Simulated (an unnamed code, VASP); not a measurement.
# Ta2NF2: VASP beside the unnamed code

Aim: how closely do two programs agree when they are given the same cell, functional and k mesh? The cell is taken from a series of runs on this material, whose earlier steps may have relaxed, scaled, displaced or heated it; both programs get it as it stands.

Calculated with the unnamed code; plane waves, with VASP 6.6.1 beside it; PBE.

### 1. The structure

The cell holds 15 atoms: 3 N, 6 Ta and 6 F. Its edges and angles: a = 5.720 Å, b = 5.720 Å, c = 33.200 Å, α = 90.0°, β = 90.0°, γ = 60.0°. It derives from Ta2NF2. Vacuum lies along c.

### 2. VASP: single point, PBE, pair 1

A single point takes one fixed geometry, so differences don't come from the geometry; what else differs is listed under the comparison.

Lines of VASP's logs that name or quote its potential files are left out.

File INCAR:

```
SYSTEM = Ta2NF2
PREC = Accurate
ENCUT = 520
EDIFF = 1E-06
NELM = 120
ISMEAR = 1
SIGMA = 0.15
LREAL = .FALSE.
ALGO = Normal
GGA = PE
NBANDS = 76
LASPH = .TRUE.
LORBIT = 11
LWAVE = .FALSE.
LCHARG = .FALSE.
ISIF = 2
LDIPOL = .TRUE.
IDIPOL = 3
DIPOL = 0.5 0.5 0.699
LVHAR = .TRUE.
GGA_COMPAT = .FALSE.
NELMDL = -8
KPAR = 4
```

File POSCAR:

```
Ta2NF2
1.0
    0.0000000000     -5.7203481010      0.0000000000
   -4.9539667740     -2.8601740506      0.0000000000
    0.0000000000      0.0000000000    -33.2000000000
N Ta F
3 6 6
Direct
    0.6666662535      0.6666662536      0.7030118442
    0.3333329202      0.3333329203      0.6987950787
    0.9999995869      0.9999995870      0.6945783132
    0.3409686948      0.6628483663      0.6689361723
    0.9961816996      0.3409686949      0.6689361723
    0.6628483662      0.9961816997      0.6689361723
    0.6704841408      0.3256971457      0.7286539851
    0.3256971456      0.0038174743      0.7286539851
    0.0038174742      0.6704841409      0.7286539851
    0.6707215842      0.3252222590      0.6287997166
    0.3252222590      0.0040549176      0.6287997166
    0.0040549175      0.6707215843      0.6287997166
    0.3414435815      0.6626109230      0.7687904408
    0.9959442562      0.3414435815      0.7687904408
    0.6626109229      0.9959442563      0.7687904408
```

File KPOINTS:

```
Automatic mesh
0
Gamma
9 9 1
0 0 0
```

Potentials, in the order of the species: N, Ta_pv and F (PBE family, release 64).

The run is started by

```console
$ mpirun -np 4 vasp_std
```

Numbers of over 12 decimals in the logs are rounded to 6 here.

The program printed:

```text
[banner, memory and clock lines left out]
running    4 mpi-ranks, on    1 nodes
 distrk:  each k-point on    1 cores,    4 groups
 distr:  one band on    1 cores,    1 groups

 POSCAR found type information on POSCAR N TaF
 POSCAR found :  3 types and      15 ions
 LDA part: xc-table for (Slater+PW92), standard interpolation
 POSCAR, INCAR and KPOINTS ok, starting setup
 FFT: planning ... GRIDC
 FFT: planning ... GRID_SOFT
 FFT: planning ... GRID
 WAVECAR not read
 entering main loop
       N       E                     dE             d eps       ncg     rms          rms(c)
DAV:   1     0.119229618228E+04    0.11923E+04   -0.59773E+04  2864   0.128E+03
DAV:   2     0.165941552710E+02   -0.11757E+04   -0.11472E+04  3136   0.327E+02
DAV:   3    -0.140366893430E+03   -0.15696E+03   -0.15517E+03  2736   0.119E+02
DAV:   4    -0.145686242898E+03   -0.53193E+01   -0.52549E+01  2792   0.232E+01
DAV:   5    -0.145866884114E+03   -0.18064E+00   -0.17951E+00  2896   0.371E+00
DAV:   6    -0.145873468117E+03   -0.65840E-02   -0.65639E-02  2816   0.707E-01
DAV:   7    -0.145873802065E+03   -0.33395E-03   -0.33342E-03  2928   0.137E-01
DAV:   8    -0.145873818918E+03   -0.16853E-04   -0.16832E-04  2632   0.300E-02    0.511E+01
DAV:   9    -0.130093484192E+03    0.15780E+02   -0.91477E+01  2768   0.342E+01    0.229E+01
DAV:  10    -0.129676949231E+03    0.41653E+00   -0.70048E+00  2736   0.103E+01    0.101E+01
DAV:  11    -0.129580069840E+03    0.96879E-01   -0.82740E-01  2912   0.388E+00    0.131E+00
DAV:  12    -0.129553051105E+03    0.27019E-01   -0.12020E-01  3112   0.147E+00    0.573E-01
DAV:  13    -0.129551023724E+03    0.20274E-02   -0.45319E-02  2744   0.787E-01    0.278E-01
DAV:  14    -0.129549294056E+03    0.17297E-02   -0.14091E-02  2992   0.450E-01    0.131E-01
[...]
DAV:  20    -0.129550469239E+03   -0.27997E-03   -0.26946E-05  2672   0.166E-02    0.292E-03
DAV:  21    -0.129550648542E+03   -0.17930E-03   -0.48875E-06  2336   0.554E-03    0.261E-03
DAV:  22    -0.129550742797E+03   -0.94255E-04   -0.25982E-06  1872   0.221E-03    0.224E-03
DAV:  23    -0.129550786915E+03   -0.44118E-04   -0.19746E-06  1864   0.333E-03    0.535E-04
DAV:  24    -0.129550803344E+03   -0.16429E-04   -0.66537E-07  1808   0.204E-03    0.875E-04
DAV:  25    -0.129550808631E+03   -0.52869E-05   -0.15131E-07  1716   0.975E-04    0.577E-04
DAV:  26    -0.129550812437E+03   -0.38057E-05   -0.21569E-07  1788   0.103E-03    0.165E-04
DAV:  27    -0.129550812977E+03   -0.54066E-06   -0.21114E-08  1600   0.515E-04
   1 F= -.12955081E+03 E0= -.12954673E+03  d E =-.122539E-01
```

Hardware: 4 MPI ranks of Intel Xeon 6975P-C (Granite Rapids), shared host.

Parts of OUTCAR (step 2):

```text
ion  position               nearest neighbor table
   1  0.667  0.667  0.703-   7 2.12   8 2.12   9 2.12   4 2.19   5 2.19   6 2.19
   2  0.333  0.333  0.699-   6 2.15   9 2.15   7 2.15   5 2.15   4 2.15   8 2.15
   3  1.000  1.000  0.695-   5 2.12   4 2.12   6 2.12   8 2.19   7 2.19   9 2.19
   4  0.341  0.663  0.669-   3 2.12   2 2.15   1 2.19  12 2.32  11 2.33  10 2.33   7 2.75   9 2.75
                             8 2.75   5 3.25   6 3.25   6 3.30   5 3.30   6 3.36   5 3.36
   5  0.996  0.341  0.669-   3 2.12   2 2.15   1 2.19  11 2.32  10 2.33  12 2.33   8 2.75   9 2.75
                             7 2.75   4 3.25   6 3.25   6 3.30   4 3.30   4 3.36   6 3.36
   6  0.663  0.996  0.669-   3 2.12   2 2.15   1 2.19  10 2.32  12 2.33  11 2.33   8 2.75   7 2.75
                             9 2.75   5 3.25   4 3.25   5 3.30   4 3.30   4 3.36   5 3.36
   7  0.670  0.326  0.729-   1 2.12   2 2.15   3 2.19  13 2.32  14 2.33  15 2.33   4 2.75   6 2.75
                             5 2.75   8 3.25   9 3.25   9 3.30   8 3.30   8 3.36   9 3.36
   8  0.326  0.004  0.729-   1 2.12   2 2.15   3 2.19  15 2.32  13 2.33  14 2.33   5 2.75   6 2.75
                             4 2.75   7 3.25   9 3.25   9 3.30   7 3.30   9 3.36   7 3.36
   9  0.004  0.670  0.729-   1 2.12   2 2.15   3 2.19  14 2.32  15 2.33  13 2.33   4 2.75   5 2.75
                             6 2.75   7 3.25   8 3.25   7 3.30   8 3.30   8 3.36   7 3.36
  10  0.671  0.325  0.629-   6 2.32   5 2.33   4 2.33
  11  0.325  0.004  0.629-   5 2.32   4 2.33   6 2.33
  12  0.004  0.671  0.629-   4 2.32   6 2.33   5 2.33
  13  0.341  0.663  0.769-   7 2.32   8 2.33   9 2.33
  14  0.996  0.341  0.769-   9 2.32   7 2.33   8 2.33
  15  0.663  0.996  0.769-   8 2.32   9 2.33   7 2.33

  LATTYP: Found a hexagonal cell.
 ALAT       =     5.7203481011
 C/A-ratio  =     5.8038426007

 Subroutine GETGRP returns: Found  6 space group operations
 (whereof  3 operations were pure point group operations)

The static configuration has the point symmetry C_3 .
 The point group associated with its full space group is S_6 .

 Found     15 irreducible k-points:

   k-points           NKPTS =     15   k-points in BZ     NKDIM =     15   number of bands    NBANDS=     76

   dimension x,y,z NGX =    48 NGY =   48 NGZ =  250
   dimension x,y,z NGXF=    96 NGYF=   96 NGZF=  500

   ENCUT  =  520.0 eV  38.22 Ry    6.18 a.u.  10.64 10.64 61.73*2*pi/ulx,y,z

   NELECT =     123.0000    total number of electrons

 k-points in reciprocal lattice and weights: Automatic mesh
   0.00000000  0.00000000  0.00000000       0.012
   0.11111111 -0.00000000  0.00000000       0.074
   0.22222222 -0.00000000  0.00000000       0.074
   0.33333333 -0.00000000  0.00000000       0.074
   0.44444444 -0.00000000  0.00000000       0.074
   0.22222222  0.11111111  0.00000000       0.074
   0.33333333  0.11111111  0.00000000       0.074
   0.22222222 -0.11111111  0.00000000       0.074
   0.44444444  0.11111111  0.00000000       0.074
[...]
0.33333333 -0.22222222  0.00000000       0.074
  -0.33333333  0.33333333  0.00000000       0.025

 dipolmoment           0.000000      0.000000      0.000003 electrons x Angstroem

 average (electrostatic) potential at core
       1 -73.0201       2 -73.0921       3 -73.0201       4 -45.9396       5 -45.9396
       6 -45.9396       7 -45.9396       8 -45.9396       9 -45.9396      10 -84.0825
      11 -84.0825      12 -84.0825      13 -84.0824      14 -84.0824      15 -84.0824

 E-fermi :  -1.7081

 k-point     1 :       0.0000    0.0000    0.0000
  band No.  band energies     occupation
    ...
     60      -3.3226      2.00000
     61      -3.2770      2.00000
     62      -3.2232      2.00000
     63      -2.3550      2.00000
     64      -1.7944      1.81746
     65      -0.6699     -0.00000
     66      -0.0689     -0.00000
     67      -0.0689     -0.00000
     68       0.3538     -0.00000
     69       0.3538     -0.00000
    ...

 k-point     2 :       0.1111   -0.0000    0.0000
  band No.  band energies     occupation
    ...
     59      -3.5011      2.00000
     60      -2.9473      2.00000
     61      -2.8014      2.00000
     62      -2.5109      2.00000
     63      -2.2370      2.00001
     64      -1.5921      0.03425
     65      -0.7892     -0.00000
     66      -0.3756     -0.00000
     67      -0.0793     -0.00000
     68       0.2455     -0.00000
    ...

 k-point     3 :       0.2222   -0.0000    0.0000
  band No.  band energies     occupation
    ...
     59      -3.6360      2.00000
     60      -2.5436      2.00000
     61      -2.2638      2.00000
     62      -2.0024      2.01804
     63      -1.7674      1.61489
     64      -1.1692     -0.00000
     65      -0.9436     -0.00000
     66      -0.6661     -0.00000
     67      -0.0791     -0.00000
     68       0.1110     -0.00000
    ...

  Total       -0.1989159     -0.1989159      0.8300995     -0.0000000     -0.0000000      0.0000000
  in kB       -0.3387401     -0.3387401      1.4136019     -0.0000001     -0.0000000      0.0000000
  external PRESSURE =       0.2453739 kB  Pullay stress =       0.0000000 kB

  energy-cutoff  :      520.00
  volume of cell :      940.84
      direct lattice vectors                 reciprocal lattice vectors
     0.000000000 -5.720348101  0.000000000     0.100929220 -0.174814536  0.000000000
    -4.953966774 -2.860174051  0.000000000    -0.201858439  0.000000000  0.000000000
     0.000000000  0.000000000-33.200000000     0.000000000  0.000000000 -0.030120482

 POSITION                                       TOTAL-FORCE (eV/Angst)
 -----------------------------------------------------------------------------------
     -3.30264     -5.72034    -23.33999         0.000000      0.000000      0.013495
     -1.65132     -2.86017    -23.20000         0.000000      0.000000      0.000000
     -4.95396     -8.58052    -23.06000         0.000000      0.000000     -0.013495
     -3.28373     -3.84632    -22.20868        -0.019470     -0.276821      0.199186
     -1.68915     -6.67374    -22.20868        -0.229999      0.155271      0.199186
     -4.93505     -6.64098    -22.20868         0.249468      0.121549      0.199186
     -1.61349     -4.76695    -24.19131         0.229999     -0.155271     -0.199186
     -0.01891     -1.87402    -24.19131         0.019470      0.276821     -0.199186
     -3.32156     -1.93954    -24.19131        -0.249468     -0.121549     -0.199186
     -1.61114     -4.76695    -20.87615         0.012669      0.042828     -0.000859
     -0.02009     -1.87198    -20.87615        -0.043425     -0.010442     -0.000859
     -3.32273     -1.94158    -20.87615         0.030756     -0.032386     -0.000859
     -3.28255     -3.84836    -25.52384         0.043425      0.010442      0.000859
     -1.69150     -6.67374    -25.52384        -0.012669     -0.042828      0.000859
     -4.93387     -6.63894    -25.52384        -0.030756      0.032386      0.000859
 -----------------------------------------------------------------------------------
    total drift:                               -0.027653     -0.047901      0.020942

  FREE ENERGIE OF THE ION-ELECTRON SYSTEM (eV)
  ---------------------------------------------------
  free  energy   TOTEN  =      -129.5508129772 eV

  energy  without entropy=     -129.5385590634  energy(sigma->0) =     -129.54672834

 vacuum level on the upper side and lower side of the slab         2.021         2.021

 total charge
# of ion       s       p       d       tot
------------------------------------------
    1        1.236   2.534   0.000   3.770
    2        1.235   2.538   0.000   3.773
    3        1.236   2.534   0.000   3.770
    4        0.265   6.154   2.529   8.948
    5        0.265   6.154   2.529   8.948
    6        0.265   6.154   2.529   8.948
    7        0.265   6.154   2.529   8.948
    8        0.265   6.154   2.529   8.948
    9        0.265   6.154   2.529   8.948
   10        1.739   4.329   0.000   6.068
   11        1.739   4.329   0.000   6.068
   12        1.739   4.329   0.000   6.068
   13        1.739   4.329   0.000   6.068
   14        1.739   4.329   0.000   6.068
   15        1.739   4.329   0.000   6.068
--------------------------------------------------
tot         15.730  70.504  15.177 101.410

[... 3 further parts left out ...]
```

This run has no spin polarisation. Its electron count is odd, so without a moment it is a metal by construction.

### 3. The unnamed code: single point, PBE, pair 1

The unnamed code runs on its default PAW (the set named soft_2) files.

The same cell, functional, mesh and smearing now go to the unnamed code, which takes its cutoff from its data sets.

File input.yaml:

```yaml
crystal:
  lattice:
    - [0.0, -5.720348101, 0.0]
    - [-4.953966774, -2.8601740506, 0.0]
    - [0.0, 0.0, -33.2]
  atoms:
    - { symbol: "N", position: [0.6666670797, 0.6666662536, 0.7030118442] }
    - { symbol: "N", position: [0.3333333333, 0.3333333333, 0.6987950787] }
    - { symbol: "N", position: [0.9999995869, 1.0000004131, 0.6945783132] }
    - { symbol: Ta, position: [0.3409689469, 0.6628491014, 0.6689362742] }
    - { symbol: Ta, position: [0.9961825732, 0.3409689469, 0.6689362744] }
    - { symbol: Ta, position: [0.6628487568, -0.0038181868, 0.6689362743] }
    - { symbol: Ta, position: [0.6704842319, 0.3256977197, 0.728654087] }
    - { symbol: Ta, position: [0.3256977198, 0.0038178423, 0.7286540872] }
    - { symbol: Ta, position: [1.0038177713, 0.670484992, 0.7286540871] }
    - { symbol: F, position: [0.6707222825, 0.3252225295, 0.6287999033] }
    - { symbol: F, position: [0.3252225295, 0.00405591, 0.6287997339] }
    - { symbol: F, position: [1.0040548938, 0.6707221489, 0.6287998186] }
    - { symbol: F, position: [0.3414441372, 0.6626110509, 0.7687906275] }
    - { symbol: F, position: [0.9959445313, 0.3414441372, 0.7687904581] }
    - { symbol: F, position: [0.6626116257, -0.0040553351, 0.7687905428] }
  periodic: [true, true, false]
kpoints:
  mp_grid: { grid: [9, 9, 1] }
hamiltonian:
  xc: pbe
scf:
  occupations: { method: methfessel_paxton, width: 0.15 }
output:
  forces: true
  stress: true
  eigenvalues: true
```

The run is started by

```console
$ dft run input.yaml --threads 8 --pin off --max-ram 14336MiB --backend cpu --events-out ev --progress --plain --runs-dir out
```

The program printed:

```text
Warning: the atoms were moved onto the symmetric positions of the space group found under crystal.symmetry.tolerance 1.0e-5 (fractional; no operation is sought that the atoms, as they stand in a round, miss by more than twice it, and no atom is moved by as much as it), and the run uses the moved positions. Before a round's move an operation carried an atom to 7.46e-6 Å from where it should land, the largest such dist [...]
Engine: dft, aarch64-unknown-linux-gnu
Pseudopotentials: kind: paw
Pseudopotential: N, paw, valence charge 5, recommended cutoff 420 eV (normal), N.paw
Pseudopotential: Ta, paw, valence charge 13, recommended cutoff 420 eV (normal), Ta.paw
Pseudopotential: F, paw, valence charge 7, recommended cutoff 420 eV (normal), F.paw
Functional definition: PBE
  parameter kappa = 0.804
  parameter beta = 0.066725
  exchange = pbe_x(kappa = kappa, mu = beta*pi^2/3)
  correlation = pbe_c(beta = beta)
Crystal: 15 atoms, lattice volume = 940.835 Å³
Basis set: ecut = 420 eV, 18519 PW (Γ), exchange–correlation on 80×80×450 points (8 copies of the dense FFT grid, shifted against one another)
Bands: 83, of which v1, the nominal top of the filled ones, is band 68 counted from 1 (67 counted from 0)
Symmetry: 6 space group operations
Space group: P-3 (ITA 147), of the structure as read, at distance tolerance 9.8e-5 Å
k-points: 15 of 81
Non-local potential: N, projectors of the file, l = 0: 2, l = 1: 2, l = 2: 1
Non-local potential: Ta, projectors of the file, l = 0: 3, l = 1: 2, l = 2: 2, l = 3: 1
Non-local potential: F, projectors of the file, l = 0: 2, l = 1: 2, l = 2: 1
PAW form: soft (Blöchl's): semilocal exchange-correlation on the pseudo side does not see the compensation charge
PAW one-centre angular grid: N, 110 points (default); XC on 64 Gauss nodes
PAW one-centre angular grid: Ta, 590 points (default); XC on 64 Gauss nodes
PAW one-centre angular grid: F, 110 points (default); XC on 64 Gauss nodes
Initial density: superposition of atomic densities (neutral atoms: chi_scale 0, normalization atom), corrected by the library's trained network
Initial wavefunctions: pseudopotential atomic-orbital guess
Functional: x = pbe(κ = 0.804, μ = 0.219515), c = pbe(β = 0.066725)
SCF iter   1: F=—  HF=-65601.766050 eV  |F-HF|=—  |Δ(HF+E_count)|=         —  Δρ=4.55e-3  dr2=2.01e-1  ethr=1.77e-3  ⟨swp⟩=11.5  Hψ=8004  notcnv=0
preconditioner: auto → LDOS  [metal: Δε(μ)=0.059 eV  Ē_g=9.005 eV  σ=0.150 eV  W_gap=0.32  n_scr=110 (ndim 8)  ℏωp=10.5 eV  f_vac=0.784  D(μ)=7.84/eV (n_scr^D=12)  β→1.0]
SCF iter   2: F=—  HF=-65601.743199 eV  |F-HF|=—  |Δ(HF+E_count)|=   2.29e-2  S|Δr|=    0.00e0  Δρ=1.96e-3  dr2=2.48e-2  ethr=1.49e-4  ⟨swp⟩=3.5  Hψ=3222  notcnv=0  defer=45
SCF iter   3: F=—  HF=-65601.739402 eV  |F-HF|=—  |Δ(HF+E_count)|=   3.80e-3  S|Δr|=    0.00e0  Δρ=7.08e-4  dr2=4.05e-3  ethr=1.84e-5  ⟨swp⟩=3.6  Hψ=3135  notcnv=0  defer=45
SCF iter   4: F=—  HF=-65601.738603 eV  |F-HF|=—  |Δ(HF+E_count)|=   7.99e-4  S|Δr|=    0.00e0  Δρ=1.67e-4  dr2=2.26e-4  ethr=3.00e-6  ⟨swp⟩=2.9  Hψ=2574  notcnv=0  defer=45
SCF iter   5: F=—  HF=-65601.738606 eV  |F-HF|=—  |Δ(HF+E_count)|=   2.99e-6  S|Δr|=    0.00e0  Δρ=4.34e-5  dr2=1.85e-5  ethr=1.68e-7  ⟨swp⟩=4.1  Hψ=3230  notcnv=0  defer=45
SCF iter   6: F=—  HF=-65601.738616 eV  |F-HF|=—  |Δ(HF+E_count)|=   1.02e-5  S|Δr|=    0.00e0  Δρ=1.17e-5  dr2=1.69e-6  ethr=1.37e-8  ⟨swp⟩=3.8  Hψ=3108  notcnv=0  defer=29
SCF iter   7: F=-65601.738618 eV  HF=-65601.738617 eV  |F-HF|=5.68e-7  |Δ(HF+E_count)|=   1.07e-6  S|Δr|=    0.00e0  Δρ=2.78e-6  dr2=4.52e-8  ethr=7.41e-11  ⟨swp⟩=22.5  Hψ=10524  notcnv=0
SCF 1 converged in 7 iterations: F = -65601.738618 eV  dr2 = 4.52e-8
  greatest PAW one-centre occupation: 0.999 electrons in one spin orbital (limit 2), on the Ta atom at site 8 (counted from 0), in its partial waves of l = 0
SCF converged after 7 iterations
Stability not checked: this state was not tested for a lower state beside it, because cold or Methfessel-Paxton smearing, or corrected tetrahedra, fill the levels in a way that the test cannot read (fill_not_monotonic; see scf.lower_state_search)
Free energy (F): -65601.738618 eV
Harris-Foulkes:  -65601.738617 eV  (|F-HF|=5.68e-7)
Internal energy: -65601.726403 eV  (E = F + TS)
E sigma→0 (E₀):  -65601.735564 eV
Entropy (-TS):   -0.012215 eV (-0.814 meV/atom)
Fermi energy:    -3.689679 eV
--- Per-component energies (eV) ---
  E_band       = -3478.200595
  E_kinetic    = 3844.724781
  E_local      = -385537.990188  (includes V_loc(G=0)·N_el)
  E_nonlocal   = 667.997243
  E_hartree    = 190375.454602
  E_xc         = -1971.775224
  E_vxc        = -2069.892754  (∫ρ·V_xc dr)
  E_paw        = -51966.512412  (= ΣΔE_a)
  E_vpaw       = -1133.959535  (= ΣTr[D̂ρ^β])
  E_aug_tail   = 0.013791  (compensation charges beyond the density's cutoff)
  E_ewald      = 178986.361004
  E_smearing   = -0.012215  (= −TS)
  E_closure    = 0.000000  (closes the sum)
  Σ components = -65601.738618   (vs F -65601.738618, Δ=0.00e0)
--- Forces (eV/Å), atoms counted from 1 ---
  atom   1  N     -0.00000000    -0.00000000     0.00778318
  atom   2  N     -0.00000000     0.00000000     0.00000000
  atom   3  N     -0.00000000     0.00000000    -0.00778318
  atom   4  Ta    -0.02115599    -0.27307823     0.15995028
  atom   5  Ta    -0.22591469     0.15486074     0.15995028
  atom   6  Ta     0.24707068     0.11821749     0.15995028
  atom   7  Ta     0.22591469    -0.15486074    -0.15995028
  atom   8  Ta     0.02115599     0.27307823    -0.15995028
  atom   9  Ta    -0.24707068    -0.11821749    -0.15995028
  atom  10  F      0.01340553     0.04362168    -0.02025946
  atom  11  F     -0.04448025    -0.01020131    -0.02025946
  atom  12  F      0.03107472    -0.03342037    -0.02025946
  atom  13  F      0.04448025     0.01020131     0.02025946
  atom  14  F     -0.01340553    -0.04362168     0.02025946
  atom  15  F     -0.03107472     0.03342037     0.02025946
  max |Σ_I F_I| component: 3.47e-17 eV/Å
--- 2D stress c σ (N/m, compression-positive) ---
       -0.418406      -0.000000      -0.000000
        0.000000      -0.418406       0.000000
        0.000000       0.000000       0.000000
  P = ½ c Tr σ = -0.4184 N/m
--- Band table (eV; the first three rows and the last of 15) ---
  k-point 0: bands = [... 64 lower, -5.3022, -5.3022, -5.2588, -5.2050, -4.3388, -3.7864, -2.6619, -2.0442, ... 11 higher]
  k-point 1: bands = [... 64 lower, -5.4822, -4.9283, -4.7816, -4.4916, -4.2209, -3.5835, -2.7814, -2.3564, ... 11 higher]
  k-point 2: bands = [... 64 lower, -5.6167, -4.5241, -4.2451, -3.9853, -3.7486, -3.1568, -2.9374, -2.6511, ... 11 higher]
  k-point 14: bands = [... 64 lower, -4.3766, -4.3766, -4.1043, -4.1043, -3.9844, -2.6224, -2.6224, -2.6094, ... 11 higher]
  ° read free of the cell's end (the report's vacuum.weakly_bound_levels)
```

Wall time 11 s (8 threads of Arm Neoverse V2, shared host); peak memory 3.5 GiB.

The column dr2 measures how far the density is from self-consistency, as an energy; F and HF (Harris–Foulkes) agree once it is small.

(Part 1 of 2 ends here.)

[Lines on the potential files, build, host, timing and source positions are cut from VASP's logs without a mark.]

[Logs are printed without paths, hosts, clocks, repeated set-up lines and the standing remarks that a program may print on its own settings, such as how far it seeks lower states.]

[Hosts, paths, dates, database ids (printed as entryN), source tags and the programs' standing remarks are cut or masked in the printed files.]

[VASP runs that did not converge can be left out without a line of their own.]
